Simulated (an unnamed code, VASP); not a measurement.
# Ag: VASP beside the unnamed code, part 2 of 2

Aim: how closely do two programs agree when they are given the same cell, functional and k mesh? The structure shown is the end of the unnamed-code relaxation below.

VASP 6.6.1 and the unnamed code.

So far. Step 3 (VASP: single point, PBEsol, pair 1): The run ends at a pressure of 0.78 GPa.

## 6. VASP: single point, PBEsol, pair 2 (continued)

Level of this step: PBEsol; plane waves and PAW (Ag) (VASP).

Numbers of over 12 decimals in the logs are rounded to 6 here.

OUTCAR, selected parts (step 6):

```text
  Total       -0.2761890     -0.2761890     -0.0528707      0.0000000      0.0000000      0.0000000
  in kB       -8.8269323     -8.8269323     -1.6897342      0.0000000      0.0000000      0.0000000
  external PRESSURE =      -6.4478663 kB  Pullay stress =       0.0000000 kB

 POSITION                                       TOTAL-FORCE (eV/Angst)
 -----------------------------------------------------------------------------------
      0.00000      0.00000      0.00000        -0.000000      0.000000      0.000000
     -0.00000      1.65525      2.34752         0.000000      0.000000      0.000000
      1.43349      0.82762      4.69503        -0.000000     -0.000000     -0.000000
 -----------------------------------------------------------------------------------
    total drift:                               -0.000000      0.000000      0.000000

  FREE ENERGIE OF THE ION-ELECTRON SYSTEM (eV)
  ---------------------------------------------------
  free  energy   TOTEN  =        -9.9238090075 eV

  energy  without entropy=       -9.9146947456  energy(sigma->0) =       -9.91925188

[... 1 part as in an earlier step ...]

[... 2 further parts left out ...]
[key lines of the parts left out:]
E-fermi :   8.5459
```

The run ends at a pressure of -0.64 GPa.

## 7. Side by side

What differs besides the data sets and the points named for the pairs above, as far as they apply: the data sets hold 57 valence electrons in the unnamed code (on its PAW soft_1 files) and 33 in VASP. Total energies have different zeros and are not compared.

Both answers:

| quantity | unnamed code | VASP | difference |
| --- | --- | --- | --- |
| pressure (GPa) | -0.47 | -0.64 | +0.17 |

## 8. The unnamed code: relaxation, PBEsol

This run makes the geometry at which the two programs are then compared. The cell compared in this pair holds 50.61 Å³, against 50.13 Å³ for the pair before.

The structure compared here is the end of the unnamed-code relaxation.

The input, input.yaml:

```yaml
crystal:
  lattice:
    - [2.89564071, 0.0, 0.0]
    - [-1.447820355, 2.5076984151, 0.0]
    - [0.0, 0.0, 6.980481298]
  atoms:
    - { symbol: Ag, position: [0.0, 0.0, 0.0] }
    - { symbol: Ag, position: [0.3333333, 0.6666667, 0.3333333] }
    - { symbol: Ag, position: [0.6666667, 0.3333333, 0.6666667] }
kpoints:
  mp_grid: { grid: [17, 17, 6] }
scf:
  occupations: { method: fermi_dirac, width: 0.05 }
hamiltonian:
  xc: pbesol
  pseudopotentials: { kind: paw, paw: { folder: soft_1 }, xc_functional: pbe }
basis:
  ecutwfc: 600
output:
  forces: true
  stress: true
  write_density: true
  write_potential: true
  elf: true
  volumetric_format: npy
relax:
  f_tol: 0.005
  max_steps: 70
  cell: { stress_tol: 0.02, p_target: 0, fix: [a, b, alpha, beta, gamma] }
```

The run is started by

```sh
$ dft run input.yaml --threads 4 --pin off --max-ram 10240MiB --backend cpu --events-out ev --progress --plain --runs-dir out
```

The log of the run:

```text
[...]
Crystal: 3 atoms, lattice volume = 50.688 Å³
Basis set: ecut = 600 eV, 1665 PW (Γ), exchange–correlation on 48×48×120 points (8 copies of the dense FFT grid, shifted against one another)
Bands: 35, of which v1, the nominal top of the filled ones, is band 29 counted from 1 (28 counted from 0)
Symmetry: 36 space group operations
[...]
k-points: 180 of 1734
[...]
--- Relaxed structure (3 steps of the walk, 3 accepted, 1 SCFs on fresh bases) ---
[...]
cell:  # Å, volume = 50.6053 Å³
    - [2.895641, 0, 0]
    - [-1.447820, 2.507698, 0]
    - [0, 0, 6.969086]
  atoms:
    - { symbol: Ag, position: [0, 0, 0] }
    - { symbol: Ag, position: [0.333333, 0.666667, 0.333333] }
    - { symbol: Ag, position: [0.666667, 0.333333, 0.666667] }
[key lines of the parts left out:]
SCF converged after 4 iterations
Free energy (F): -22566.905555 eV
Fermi energy:    17.310201 eV
P = ⅓ Tr σ = -1.4724 GPa (-14.724 kbar)
```

The job ended after 17 s (4 threads of Arm Neoverse V2, shared host; peak memory 0.65 GiB).

## 9. VASP: single point, PBEsol, pair 3

The same cell, functional, mesh and smearing now go to VASP, with its own data sets.

The input, INCAR:

```
SYSTEM = Ag
PREC = Accurate
ENCUT = 500
EDIFF = 1E-06
NELM = 120
ISMEAR = -1
SIGMA = 0.05
LREAL = .FALSE.
ALGO = Normal
GGA = PS
NBANDS = 22
LASPH = .TRUE.
LORBIT = 11
LWAVE = .FALSE.
LCHARG = .FALSE.
ISIF = 2
GGA_COMPAT = .FALSE.
KPAR = 2
```

The input, POSCAR:

```
Ag
1.0
    2.8956407100      0.0000000000      0.0000000000
   -1.4478203550      2.5076984151      0.0000000000
    0.0000000000      0.0000000000      6.9690857587
Ag
3
Direct
    1.0000000000      1.0000000000      0.0000000000
    0.3333333333      0.6666666667      0.3333333333
    0.6666666667      0.3333333333      0.6666666667
```

The input, KPOINTS:

```
Automatic mesh
0
Gamma
17 17 6
0 0 0
```

PAW data sets: Ag (PBE family, release 64).

The run is started by

```sh
$ mpirun -np 2 vasp_std
```

The log of the run:

```text
[... set-up lines as in an earlier step ...]
 entering main loop
       N       E                     dE             d eps       ncg     rms          rms(c)
DAV:   1     0.204947074727E+03    0.20495E+03   -0.16354E+04  7984   0.141E+03
DAV:   2    -0.742439137869E+01   -0.21237E+03   -0.19943E+03  8022   0.324E+02
DAV:   3    -0.109722688667E+02   -0.35479E+01   -0.35283E+01  9348   0.487E+01
DAV:   4    -0.109864931350E+02   -0.14224E-01   -0.14223E-01  8664   0.293E+00
[...]
DAV:   9    -0.991404158730E+01   -0.12506E-04   -0.35626E-05  9468   0.465E-02    0.219E-02
DAV:  10    -0.991405467492E+01   -0.13088E-04   -0.52365E-06  8814   0.217E-02    0.738E-03
DAV:  11    -0.991405431677E+01    0.35815E-06   -0.94835E-08  5400   0.208E-03
   1 F= -.99140543E+01 E0= -.99086167E+01  d E =-.108752E-01
```

From OUTCAR (step 9):

```text
  Total       -0.7428944     -0.7428944     -0.0568083      0.0000000      0.0000000      0.0000000
  in kB      -23.5202455    -23.5202455     -1.7985655      0.0000000      0.0000000      0.0000000
  external PRESSURE =     -16.2796855 kB  Pullay stress =       0.0000000 kB

 POSITION                                       TOTAL-FORCE (eV/Angst)
 -----------------------------------------------------------------------------------
      0.00000      0.00000      0.00000         0.000000     -0.000000     -0.000000
     -0.00000      1.67180      2.32303        -0.000000      0.000000      0.000000
      1.44782      0.83590      4.64606        -0.000000     -0.000000     -0.000000
 -----------------------------------------------------------------------------------
    total drift:                               -0.000000      0.000000      0.000000

  FREE ENERGIE OF THE ION-ELECTRON SYSTEM (eV)
  ---------------------------------------------------
  free  energy   TOTEN  =        -9.9140543168 eV

  energy  without entropy=       -9.9031790856  energy(sigma->0) =       -9.90861670

[... 1 part as in an earlier step ...]

[... 2 further parts left out ...]
[key lines of the parts left out:]
E-fermi :   8.3957
```

The run ends at a pressure of -1.63 GPa.

## 10. Comparison

What differs besides the data sets and the points named for the pairs above, as far as they apply: the data sets hold 57 valence electrons in the unnamed code (on its PAW soft_1 files) and 33 in VASP. Total energies have different zeros and are not compared.

The two programs side by side:

| quantity | unnamed code | VASP | difference |
| --- | --- | --- | --- |
| pressure (GPa) | -1.47 | -1.63 | +0.16 |

## 11. Summary of results

```
difference in pressure (single point, PBEsol, pair 1) : 0.19 GPa
difference in pressure (single point, PBEsol, pair 2) : 0.17 GPa
difference in pressure (single point, PBEsol, pair 3) : 0.16 GPa
```

What this shows: The difference in pressure is 0.19 GPa (single point, PBEsol, pair 1), within the 1 GPa picked in this series as the mark of a large difference. The data sets hold unlike numbers of valence electrons (57 in the unnamed code and 33 in VASP), so part of the differences may come from the potentials. 3 further pairs of this series are not shown here. How closely two codes agree says nothing of how well the functional describes the real material.

[Lines on the potential files, build, host, timing and source positions are cut from VASP's logs without a mark.]

[Logs are printed without paths, hosts, clocks, repeated set-up lines and the standing remarks that a program may print on its own settings, such as how far it seeks lower states.]

[Hosts, paths, dates, database ids (printed as entryN), source tags and the programs' standing remarks are cut or masked in the printed files.]

[VASP runs that did not converge can be left out without a line of their own.]
